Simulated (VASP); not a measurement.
# PtF2 (P-3m1): band edges, masses and strain

Wanted: where the band edges of PtF2 lie, how heavy the carriers are and how strain moves the gap. The cell is generated by rule, not measured, and may not be a known phase.

Method: PBEsol; plane waves and PAW (Pt, F), in the first sound run; inputs show where later runs differ, in VASP 6.6.1.

The structure was built from a prototype and need not be the compound's stable phase.

**1. Starting point**

The structure is trigonal, space group P-3m1 (No. 164). The conventional cell has a = 2.942 Å, b = 2.942 Å, c = 5.302 Å, α = 90.00°, β = 90.00°, γ = 120.00°. Nearest to Pt lie 6 F at 2.08 Å. Nearest to F lie 3 Pt at 2.08 Å. Farther neighbours and most contacts between anions are not listed.

**2. Relaxation of the atoms**

The cell is kept as given; the atoms are relaxed first, so that no residual force shifts the band edges.

INCAR

```
SYSTEM = PtF2
PREC = Accurate
ENCUT = 520
EDIFF = 1E-06
NELM = 100
ISMEAR = 0
SIGMA = 0.02
LREAL = .FALSE.
ALGO = Normal
GGA = PS
NBANDS = 18
LASPH = .TRUE.
LORBIT = 11
LWAVE = .FALSE.
LCHARG = .FALSE.
KPAR = 4
IBRION = 2
NSW = 40
ISIF = 2
EDIFFG = -0.005
```

POSCAR

```
PtF2
1.0
    2.9415618190      0.0000000000      0.0000000000
   -1.4707809090      2.5474672620      0.0000000000
    0.0000000000      0.0000000000      5.3017800000
Pt F
1 2
Direct
    0.0000000000      0.0000000000      0.0000000000
    0.3333333330      0.6666666670      0.2265070000
    0.6666666670      0.3333333330      0.7734930000
```

KPOINTS

```
Automatic mesh
0
Gamma
10 10 6
0 0 0
```

The projector-augmented-wave data sets are Pt and F (PBE family, release 64).

Started as:

```
$ mpirun -np 4 vasp_std
```

The program printed:

```text
[banner, memory and clock lines left out]
running    4 mpi-ranks, on    1 nodes
 distrk:  each k-point on    1 cores,    4 groups
 distr:  one band on    1 cores,    1 groups

 POSCAR found type information on POSCAR PtF
 POSCAR found :  2 types and       3 ions
|                                                                             |
|               ----> ADVICE to this user running VASP <----                  |
|                                                                             |
|     You enforced a specific xc type in the INCAR file but a different       |
|     [... a line on the potential file left out ...]
|     I HOPE YOU KNOW WHAT YOU ARE DOING!                                     |
|                                                                             |

 LDA part: xc-table for (Slater+PW92), standard interpolation
 POSCAR, INCAR and KPOINTS ok, starting setup
 FFT: planning ... GRIDC
 FFT: planning ... GRID_SOFT
 FFT: planning ... GRID
 WAVECAR not read
 entering main loop
       N       E                     dE             d eps       ncg     rms          rms(c)
DAV:   1     0.151794993221E+03    0.15179E+03   -0.13756E+04  2672   0.127E+03
DAV:   2    -0.541230533737E+01   -0.15721E+03   -0.15357E+03  3004   0.306E+02
DAV:   3    -0.116303022323E+02   -0.62180E+01   -0.61505E+01  3020   0.606E+01
DAV:   4    -0.116710689402E+02   -0.40767E-01   -0.40753E-01  2886   0.528E+00
DAV:   5    -0.116714285909E+02   -0.35965E-03   -0.35964E-03  2816   0.503E-01    0.273E+01
DAV:   6    -0.106326628789E+02    0.10388E+01   -0.46581E+00  2748   0.240E+01    0.197E+01
DAV:   7    -0.105649192176E+02    0.67744E-01   -0.88464E-01  2698   0.114E+01    0.945E+00
DAV:   8    -0.105255213568E+02    0.39398E-01   -0.90417E-02  2838   0.366E+00    0.778E-01
DAV:   9    -0.105250496429E+02    0.47171E-03   -0.12581E-02  2730   0.983E-01    0.310E-01
DAV:  10    -0.105249798837E+02    0.69759E-04   -0.57145E-04  2796   0.273E-01    0.732E-02
DAV:  11    -0.105249739892E+02    0.58945E-05   -0.89527E-05  2830   0.771E-02    0.707E-02
DAV:  12    -0.105249793455E+02   -0.53563E-05   -0.13126E-05  2688   0.366E-02    0.274E-02
DAV:  13    -0.105249788916E+02    0.45398E-06   -0.62004E-07  1976   0.800E-03
   1 F= -.10524979E+02 E0= -.10523560E+02  d E =-.105250E+02
 curvature:   0.00 expect dE= 0.000E+00 dE for cont linesearch  0.000E+00
 trial: gam= 0.00000 g(F)=  0.974E+00 g(S)=  0.000E+00 ort = 0.000E+00 (trialstep = 0.100E+01)
 search vector abs. value=  0.974E+00
 bond charge predicted
       N       E                     dE             d eps       ncg     rms          rms(c)
DAV:   1    -0.105418715451E+02   -0.16892E-01   -0.34128E+02  2592   0.158E+02    0.856E+00
DAV:   2    -0.112429785148E+02   -0.70111E+00   -0.85208E+00  2820   0.230E+01    0.559E+00
DAV:   3    -0.111855811398E+02    0.57397E-01   -0.26053E-01  3086   0.624E+00    0.286E+00
DAV:   4    -0.111798499360E+02    0.57312E-02   -0.40070E-02  2724   0.209E+00    0.993E-01
DAV:   5    -0.111802689698E+02   -0.41903E-03   -0.32879E-03  2788   0.529E-01    0.134E-01
DAV:   6    -0.111800632614E+02    0.20571E-03   -0.29515E-04  2840   0.182E-01    0.553E-02
DAV:   7    -0.111800319683E+02    0.31293E-04   -0.12638E-04  2734   0.116E-01    0.159E-02
DAV:   8    -0.111800331901E+02   -0.12218E-05   -0.14664E-05  2708   0.327E-02    0.213E-03
DAV:   9    -0.111800332541E+02   -0.64033E-07   -0.16044E-07  1508   0.333E-03
   2 F= -.11180033E+02 E0= -.11179322E+02  d E =-.655054E+00
[...]
3 F= -.11293862E+02 E0= -.11293258E+02  d E =-.768883E+00
[...]
4 F= -.11295124E+02 E0= -.11294551E+02  d E =-.770145E+00
[...]
5 F= -.11294992E+02 E0= -.11294431E+02  d E =-.770013E+00
[...]
6 F= -.11295106E+02 E0= -.11294540E+02  d E =-.113613E-03
 trial-energy change:   -0.000114  1 .order   -0.000112   -0.000154   -0.000070
 step:   2.0854(harm=  2.0854)  dis= 0.00376  next Energy=   -11.295133 (dE=-0.141E-03)
 bond charge predicted
       N       E                     dE             d eps       ncg     rms          rms(c)
DAV:   1    -0.112950622261E+02    0.43776E-04   -0.41461E-02  2596   0.181E+00    0.697E-02
DAV:   2    -0.112951399328E+02   -0.77707E-04   -0.84654E-04  2870   0.241E-01    0.356E-02
DAV:   3    -0.112951384972E+02    0.14355E-05   -0.48953E-06  3128   0.267E-02    0.157E-02
DAV:   4    -0.112951383172E+02    0.17998E-06   -0.28390E-06  1826   0.183E-02
   7 F= -.11295138E+02 E0= -.11294568E+02  d E =-.146168E-03
 curvature:  -1.04 expect dE=-0.150E-06 dE for cont linesearch -0.150E-06
 trial: gam=-0.03161 g(F)=  0.144E-06 g(S)=  0.000E+00 ort = 0.441E-05 (trialstep = 0.133E+01)
 search vector abs. value=  0.254E-09
 reached required accuracy - stopping structural energy minimisation
```

Wall time 63 s (4 MPI ranks of Intel Xeon Platinum 8259CL at 2.50GHz (Skylake/Cascade Lake), shared host); peak memory 0.76 GiB.

Lines that name or quote the potential files are left out of all logs, and their timing lines are given in words.

Parts of OUTCAR (step 2):

```text
ion  position               nearest neighbor table
   1  0.000  0.000  0.000-   2 2.08   3 2.08   2 2.08   3 2.08   3 2.08   2 2.08
   2  0.333  0.667  0.227-   1 2.08   1 2.08   1 2.08
   3  0.667  0.333  0.773-   1 2.08   1 2.08   1 2.08

  LATTYP: Found a hexagonal cell.
 ALAT       =     2.9415618190
 C/A-ratio  =     1.8023690564

 Subroutine GETGRP returns: Found 12 space group operations
 (whereof 12 operations were pure point group operations)

The static configuration has the point symmetry D_3d.

 Found     72 irreducible k-points:

   k-points           NKPTS =     72   k-points in BZ     NKDIM =     72   number of bands    NBANDS=     18

   dimension x,y,z NGX =    24 NGY =   24 NGZ =   40
   dimension x,y,z NGXF=    48 NGYF=   48 NGZF=   80

   ENCUT  =  520.0 eV  38.22 Ry    6.18 a.u.   5.47  5.47  9.86*2*pi/ulx,y,z

   NELECT =      24.0000    total number of electrons

 k-points in reciprocal lattice and weights: Automatic mesh
   0.00000000  0.00000000  0.00000000       0.002
   0.10000000  0.00000000  0.00000000       0.010
   0.20000000  0.00000000  0.00000000       0.010
   0.30000000  0.00000000  0.00000000       0.010
   0.40000000 -0.00000000  0.00000000       0.010
   0.50000000  0.00000000  0.00000000       0.005
   0.10000000  0.10000000  0.00000000       0.010
   0.20000000  0.10000000  0.00000000       0.020
   0.30000000  0.10000000  0.00000000       0.020
[...]
0.40000000  0.20000000  0.50000000       0.010
   0.30000000  0.30000000  0.50000000       0.010

 average (electrostatic) potential at core
       1 -70.1504       2 -76.4929       3 -76.4929

 E-fermi :   3.4265

 k-point     1 :       0.0000    0.0000    0.0000
  band No.  band energies     occupation
    ...
      9       0.5801      2.00000
     10       1.1917      2.00000
     11       1.1917      2.00000
     12       3.0891      2.00000
     13       3.0891      2.00000
     14       3.6313      0.00000
     15      10.7557      0.00000
     16      14.0526      0.00000
     17      21.0579      0.00000
     18      22.3851      0.00000

 k-point     2 :       0.1000    0.0000    0.0000
  band No.  band energies     occupation
    ...
      9       0.6459      2.00000
     10       1.1616      2.00000
     11       1.3484      2.00000
     12       3.0863      2.00000
     13       3.1459      2.00000
     14       4.0499      0.00000
     15      11.2678      0.00000
     16      14.1132      0.00000
     17      20.7992      0.00000
     18      21.4224      0.00000

 k-point     3 :       0.2000    0.0000    0.0000
  band No.  band energies     occupation
    ...
      9       0.5444      2.00000
     10       1.3810      2.00000
     11       1.7433      2.00000
     12       3.1317      2.00000
     13       3.2908      2.00000
     14       4.9736      0.00000
     15      12.5581      0.00000
     16      14.3486      0.00000
     17      18.2205      0.00000
     18      21.4637      0.00000

  Total        1.4182090      1.4182090     -0.0190895      0.0000000      0.0000000     -0.0000000
  in kB       57.1929545     57.1929545     -0.7698340      0.0000000      0.0000000     -0.0000000
  external PRESSURE =      37.8720250 kB  Pullay stress =       0.0000000 kB

  energy-cutoff  :      520.00
  volume of cell :       39.73
      direct lattice vectors                 reciprocal lattice vectors
     2.941561819  0.000000000  0.000000000     0.339955460  0.196273376  0.000000000
    -1.470780909  2.547467262  0.000000000     0.000000000  0.392546752  0.000000000
     0.000000000  0.000000000  5.301780000     0.000000000  0.000000000  0.188615899

 POSITION                                       TOTAL-FORCE (eV/Angst)
 -----------------------------------------------------------------------------------
      0.00000      0.00000      0.00000        -0.000000      0.000000      0.000000
     -0.00000      1.69831      1.45960         0.000000      0.000000     -0.001222
      1.47078      0.84916      3.84218        -0.000000     -0.000000      0.001222
 -----------------------------------------------------------------------------------
    total drift:                               -0.000000      0.000000     -0.000000

  FREE ENERGIE OF THE ION-ELECTRON SYSTEM (eV)
  ---------------------------------------------------
  free  energy   TOTEN  =       -11.2951383172 eV

  energy  without entropy=      -11.2939981562  energy(sigma->0) =      -11.29456824

 reached required accuracy - stopping structural energy minimisation

 total charge
# of ion       s       p       d       tot
------------------------------------------
    1        0.409   0.383   8.032   8.824
    2        1.751   4.217   0.000   5.968
    3        1.751   4.217   0.000   5.968
--------------------------------------------------
tot          3.912   8.816   8.032  20.760

[... 3 further parts left out ...]
```

CONTCAR:

```
PtF2
   1.00000000000000
     2.9415618189999999    0.0000000000000000    0.0000000000000000
    -1.4707809089999999    2.5474672620000001    0.0000000000000000
     0.0000000000000000    0.0000000000000000    5.3017799999999999
  Pt              F
     1     2
Direct
     0.0000000000000000    0.0000000000000000    0.0000000000000000
     0.3333333329999988    0.6666666670000012    0.2753036814514539
     0.6666666670000012    0.3333333329999988    0.7246963185485461
```

The PAW data sets were made with PBE, which is usual practice but a small mismatch for other functionals. The run keeps the 12 symmetry operations of its start, so it cannot find a distortion of lower symmetry.

The steps of the relaxation:

| step | energy less that of the first step (eV) | largest force (eV/Å) |
| --- | --- | --- |
| 1 | 0.0000 | 3.1767 |
| 2 | -0.6551 | 1.1359 |
| 3 | -0.7689 | 0.1120 |
| 4 | -0.7701 | 0.0119 |
| 5 | -0.7700 | 0.0374 |
| 6 | -0.7701 | 0.0169 |
| 7 | -0.7702 | 0.0012 |

The atoms that moved most (Å):

| atom | dx | dy | dz | length |
| --- | --- | --- | --- | --- |
| F3 | 0.000 | 0.000 | -0.259 | 0.259 |
| F2 | 0.000 | 0.000 | 0.259 | 0.259 |

Final coordinates:

```xyz
3
Lattice="2.9416 0.0000 0.0000 -1.4708 2.5475 0.0000 0.0000 0.0000 5.3018" Properties=species:S:1:pos:R:3 pbc="T T T"
Pt    0.0000    0.0000    0.0000
F     0.0000    1.6983    1.4596
F     1.4708    0.8492    3.8422
```

This step gave:

```yaml
scf_cycles: 50
electrons: 24
bands: 18
irreducible_k_points: 72
symmetry_operations: 12
free_energy_toten: -11.30 eV
energy_at_zero_smearing: -11.29 eV
fermi_energy: 3.426 eV
pressure: 3.787 GPa
metallic: yes
```

The relaxation ends 257 meV an atom lower, with a largest force of 0.0012 eV/Å.

(Part 1 of 3 ends here.)

[Lines on the potential files, build, host, timing and source positions are cut from VASP's logs without a mark.]

[Logs are printed without paths, hosts, clocks, repeated set-up lines and the standing remarks that a program may print on its own settings, such as how far it seeks lower states.]

[Hosts, paths, dates, database ids (printed as entryN), source tags and the programs' standing remarks are cut or masked in the printed files.]

[In band tables of VASP the shares of atoms and orbitals are scaled to a sum of 1 inside the atoms' spheres.]
